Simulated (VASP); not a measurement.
A periodic (110) film of CdTe (zinc blende) under biaxial in-plane strain, normal axis and ions relaxed with PBEsol. Gaps from mBJ with SOC in VASP (PAW), over mesh and path in the film cell's folded zone.

| strain (%) | gap (eV) |
|---|---|
| -1 | 1.528 |
| +0 | 1.541 |
| +1 | 1.492 |

Problem. Take the slope on the side of compression and predict the gap at -3 %.

Solution. The slope is 0.013 eV per cent, which gives 1.541 + (0.013)(-3) = 1.50 eV. The run gave 1.48 eV, -0.02 eV from the line.

Runs of the series that failed, ran out of time, didn't relax or are held back are left out.

The compound is CdTe in the zinc blende structure. The film is bulk-like, with no vacuum. Strain is counted from a = 6.48 Å, which isn't the PBEsol minimum: at 0 % the normal axis relaxes to 4.605 Å, against 4.582 Å in the cubic cell, so that film is already slightly compressed in the plane.
